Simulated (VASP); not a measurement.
# BeSnP2 (R3m) in VASP: further runs, part 2 of 2

VASP 6.6.1. Earlier steps stand in the parts before.

## 3. Single point, r2SCAN

POSCAR

```
BeSnP2
1.0
    1.9188530368      1.1078503173      6.3008352941
   -1.9188530368      1.1078503173      6.3008352941
    0.0000000000     -2.2157006346      6.3008352941
Be Sn P
1 1 2
Direct
    1.0068951668      0.0068951668      0.0068951668
    0.4923811480      0.4923811480      0.4923811480
    0.3622689222      0.3622689222      0.3622689222
    0.8884547630      0.8884547630      0.8884547630
```

INCAR.step1

```
PREC     = Accurate       # precision mode
ENCUT    = 660            # plane-wave cutoff, eV
ISMEAR   = 1              # smearing method
SIGMA    = 0.05           # smearing width, eV
LREAL    = False          # projectors in reciprocal space
LASPH    = True           # aspherical terms in the spheres
NELM     = 120            # most SCF steps
NBANDS   = 21             # bands
GGA      = PE             # functional
ALGO     = Normal         # electronic algorithm
EDIFF    = 1E-5           # SCF threshold, eV
LWAVE    = True           # write WAVECAR
LCHARG   = False          # write CHGCAR
GGA_COMPAT= False
```

INCAR.step2

```
PREC     = Accurate       # precision mode
ENCUT    = 660            # plane-wave cutoff, eV
EDIFF    = 1E-6           # SCF threshold, eV
ISMEAR   = 1              # smearing method
SIGMA    = 0.05           # smearing width, eV
LREAL    = False          # projectors in reciprocal space
LASPH    = True           # aspherical terms in the spheres
NELM     = 120            # most SCF steps
ALGO     = Normal         # electronic algorithm
ISIF     = 2              # what is computed and relaxed
LWAVE    = False          # write WAVECAR
LCHARG   = False          # write CHGCAR
METAGGA  = R2SCAN         # meta-GGA
LMIXTAU  = True         
NBANDS   = 21             # bands
ISTART   = 1            
GGA_COMPAT= False
```

KPOINTS

```
regular mesh
0
Gamma
  6 6 6
```

Potentials or basis: VASP PAW PBE potentials, release 64 (Be, Sn_d, P).

On the command line:

```bash
$ cat potpaw_PBE.64/Be/POTCAR potpaw_PBE.64/Sn_d/POTCAR potpaw_PBE.64/P/POTCAR > POTCAR
$ cp INCAR.step1 INCAR
$ mpirun -np 1 vasp_std > vasp.out
$ cp INCAR.step2 INCAR
$ mpirun -np 1 vasp_std > vasp.out
```

Run time: 6.2 min. Hardware: 1 thread of Intel Xeon 6975P-C (Granite Rapids), shared host; peak memory 0.5 GiB.

The run converged. Its results:

| Property | Result |
| --- | --- |
| Free energy | -47.8186 eV |
| Pressure | 0.0 GPa |
| Largest force | 0.039 eV/Å |
| Band gap on the k mesh | 0.78 eV (least direct gap 1.21 eV) |

Forces in eV/Å, atoms in the order of the input:
```
Be   0.000  0.000  0.011
Sn   0.000  0.000  0.007
P    0.000  0.000  0.021
P    0.000  0.000 -0.039
```

Stress tensor (GPa, compression positive):
```
 0.02  0.00  0.00
 0.00  0.02  0.00
 0.00  0.00 -0.14
```

Levels at points of the mesh, in eV from the valence-band top:
```tsv
k point	band 11	band 12	band 13	band 14	band 15	band 16
(0.00, 0.00, 0.00)	-0.39	0.00	0.00	1.21	3.25	3.36
(0.50, 0.00, 0.00)	-3.74	-2.86	-1.77	2.00	3.46	3.92
(0.50, 0.50, 0.00)	-2.92	-1.46	-1.07	0.78	1.06	3.30
(0.50, 0.50, 0.50)	-1.33	-0.52	-0.52	2.11	3.86	4.09
```

Caveat: the PAW data sets were made with another functional, which shifts forces and pressure a little; spin-orbit coupling is left out, which moves the levels of the heavy elements.

## 4. Single point, r2SCAN

POSCAR is that of step 3.

INCAR.step1

```
SYSTEM = BeSnP2
ALGO     = Normal         ! electronic algorithm
EDIFF    = 1E-5           ! SCF threshold, eV
ENCUT    = 660            ! plane-wave cutoff, eV
GGA      = PE             ! functional
GGA_COMPAT= .False.      
ISMEAR   = 1              ! smearing method
LASPH    = .True.         ! aspherical terms in the spheres
LCHARG   = .False.        ! write CHGCAR
LREAL    = .False.        ! projectors in reciprocal space
LWAVE    = .True.         ! write WAVECAR
NBANDS   = 21             ! bands
NELM     = 120            ! most SCF steps
PREC     = Accurate       ! precision mode
SIGMA    = 0.2            ! smearing width, eV
```

INCAR.step2

```
SYSTEM = BeSnP2
ALGO     = Normal         ! electronic algorithm
EDIFF    = 1E-6           ! SCF threshold, eV
ENCUT    = 660            ! plane-wave cutoff, eV
GGA_COMPAT= .False.      
ISIF     = 2              ! what is computed and relaxed
ISMEAR   = 1              ! smearing method
ISTART   = 1            
LASPH    = .True.         ! aspherical terms in the spheres
LCHARG   = .False.        ! write CHGCAR
LMIXTAU  = .True.       
LREAL    = .False.        ! projectors in reciprocal space
LWAVE    = .False.        ! write WAVECAR
METAGGA  = R2SCAN         ! meta-GGA
NBANDS   = 21             ! bands
NELM     = 120            ! most SCF steps
PREC     = Accurate       ! precision mode
SIGMA    = 0.2            ! smearing width, eV
```

KPOINTS

```
k-points
0
Gamma
  6 6 6
  0 0 0
```

Potentials or basis: VASP PAW PBE potentials, release 64 (Be, Sn_d, P).

On the command line:

```bash
$ cat potpaw_PBE.64/Be/POTCAR potpaw_PBE.64/Sn_d/POTCAR potpaw_PBE.64/P/POTCAR > POTCAR
$ cp INCAR.step1 INCAR
$ mpirun -np 1 vasp_std > vasp.out
$ cp INCAR.step2 INCAR
$ mpirun -np 1 vasp_std > vasp.out
```

OUTCAR:

```text
SYSTEM = BeSnP2
   EDIFF = 1E-6
   ENCUT = 660
   ISIF = 2
   ISMEAR = 1
   ISTART = 1
   LASPH = .True.
   LREAL = .False.
   METAGGA = R2SCAN
   NELM = 120
   PREC = Accurate

 ion  position               nearest neighbor table
   1  0.007  0.007  0.007-   4 2.24   3 2.25   3 2.25   3 2.25
   2  0.492  0.492  0.492-   3 2.46   4 2.51   4 2.51   4 2.51
   3  0.362  0.362  0.362-   1 2.25   1 2.25   1 2.25   2 2.46
   4  0.888  0.888  0.888-   1 2.24   2 2.51   2 2.51   2 2.51
[... 775 lines left out ...]

  FORCE on cell =-STRESS in cart. coord.  units (eV):
  Direction    XX          YY          ZZ          XY          YZ          ZX
  --------------------------------------------------------------------------------------
  -------------------------------------------------------------------------------------
  Total        0.0079245      0.0079245     -0.0698334      0.0000000      0.0000000      0.0000000
  in kB        0.1579827      0.1579827     -1.3921997      0.0000000      0.0000000      0.0000000
  external PRESSURE =      -0.3587447 kB  Pullay stress =       0.0000000 kB

 VOLUME and BASIS-vectors are now :
 -----------------------------------------------------------------------------
  energy-cutoff  :      660.00
  volume of cell :       80.37
      direct lattice vectors                 reciprocal lattice vectors
     1.918853037  1.107850317  6.300835294     0.260572326  0.150441503  0.052903039
    -1.918853037  1.107850317  6.300835294    -0.260572326  0.150441503  0.052903039
     0.000000000 -2.215700635  6.300835294     0.000000000 -0.300883006  0.052903039

 POSITION                                       TOTAL-FORCE (eV/Angst)
 -----------------------------------------------------------------------------------
      0.00000      0.00000      0.13034         0.000000     -0.000000      0.011079
      0.00000      0.00000      9.30724         0.000000      0.000000      0.006635
      0.00000      0.00000      6.84779         0.000000      0.000000      0.020949
      0.00000      0.00000     16.79402         0.000000      0.000000     -0.038663
 -----------------------------------------------------------------------------------
    total drift:                                0.000000     -0.000000     -0.000087

  FREE ENERGIE OF THE ION-ELECTRON SYSTEM (eV)
  ---------------------------------------------------
  free  energy   TOTEN  =       -47.8184133005 eV

  energy  without entropy=      -47.8189745212  energy(sigma->0) =      -47.81860037
```

Wall time 5.8 min (1 thread of Intel Xeon 6975P-C (Granite Rapids), shared host); peak memory 0.5 GiB.

What came out:

```
Free energy            : -47.8184 eV
Pressure               : 0.0 GPa
Largest force          : 0.039 eV/Å
Band gap on the k mesh : 0.78 eV (least direct gap 1.21 eV)
```

Forces in eV/Å, atoms in the order of the input:
```
Be   0.000  0.000  0.011
Sn   0.000  0.000  0.007
P    0.000  0.000  0.021
P    0.000  0.000 -0.039
```

Caveat: the PAW data sets were made with another functional, which shifts forces and pressure a little; spin-orbit coupling is left out, which moves the levels of the heavy elements.

## 5. The runs side by side

| smearing | gap on the mesh (eV) | pressure (GPa) | largest force (eV/Å) |
| --- | --- | --- | --- |
| fermi-dirac 0.05 eV | 0.78 | 0.0 | 0.04 |
| methfessel-paxton 0.05 eV | 0.78 | 0.0 | 0.04 |
| methfessel-paxton 0.2 eV | 0.78 | 0.0 | 0.04 |

Alike in all rows: task single point; level r2SCAN; potentials or basis VASP PAW PBE potentials, release 64 (Be, Sn_d, P); no spin polarisation; cell as given; k mesh 6 × 6 × 6; cutoff (eV) 660.

Caveats: the PAW data sets were made with another functional, which shifts forces and pressure a little; spin-orbit coupling is left out, which moves the levels of the heavy elements.

Total energies depend on the potentials used, so only differences within one code and one set of settings carry meaning.
